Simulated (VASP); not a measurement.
Given:

```
AlN
1.0
    0.00000     2.20055     2.20055
    2.20055     0.00000     2.20055
    2.20055     2.20055     0.00000
Al N
1 1
Direct
  0.00000   0.00000   0.00000
  0.25000   0.25000   0.25000
```

These are PBE GGA, VASP's PBE PAW potentials (set 64) (plane waves; VASP) values and carry that method's errors. Numerical set-up: 600 eV cut-off, 10×10×10 Γ-centred mesh, Gaussian smearing of 0.050 eV, potentials Al N.

Each row applies one change to this cell, which was relaxed at other settings and keeps the small stress of the first row; at a fixed cut-off the stress holds a Pulay part, so it need not integrate to ΔE exactly. Stress is in GPa, positive when the cell is compressed; gaps are those on the k-mesh, and 0.00 means metallic.

```
change                                            ΔE (meV/atom)    σxx    σyy    σzz  largest shear component, with its sign (GPa)  gap (eV)
------------------------------------------------  -------------  -----  -----  -----  --------------------------------------------  --------
none                                                        0.0  -0.12  -0.12  -0.12                                          0.00      3.31
uniaxial strain of +2.0 % along y                           3.6  -2.89  -5.73  -2.89                                          0.00      3.24
uniaxial strain of +1.5 % along x                           2.0  -4.34  -2.24  -2.24                                          0.00      3.26
biaxial strain of -1.5 % in the xy plane                    6.8   6.78   6.78   4.71                                          0.00      3.28
shear strain γ_yz = -4.0 % with the ions relaxed            ___    ___    ___    ___                                           ___       ___
shear strain γ_xz = -4.0 %                                 11.5   0.35   0.12   0.35                                          8.63      3.17
shear strain γ_yz = +2.0 %                                  ___    ___    ___    ___                                           ___       ___
```

Q: What belongs in the gaps?

A: 
- shear strain γ_yz = +2.0 %, ΔE (meV/atom): 2.9
- shear strain γ_yz = +2.0 %, σxx: -0.06
- shear strain γ_yz = +2.0 %, σyy: 0.00
- shear strain γ_yz = +2.0 %, σzz: 0.00
- shear strain γ_yz = +2.0 %, largest shear component, with its sign (GPa): -4.31
- shear strain γ_yz = +2.0 %, gap (eV): 3.25
- shear strain γ_yz = -4.0 % with the ions relaxed, ΔE (meV/atom): 9.6
- shear strain γ_yz = -4.0 % with the ions relaxed, σxx: -0.21
- shear strain γ_yz = -4.0 % with the ions relaxed, σyy: 0.09
- shear strain γ_yz = -4.0 % with the ions relaxed, σzz: 0.09
- shear strain γ_yz = -4.0 % with the ions relaxed, largest shear component, with its sign (GPa): 7.19
- shear strain γ_yz = -4.0 % with the ions relaxed, gap (eV): 3.09

Failed runs are left out, and for metals the shear rows, which the mesh's noise covers.

The compound is AlN in the zinc blende structure, a metastable form; wurtzite is the usual one.
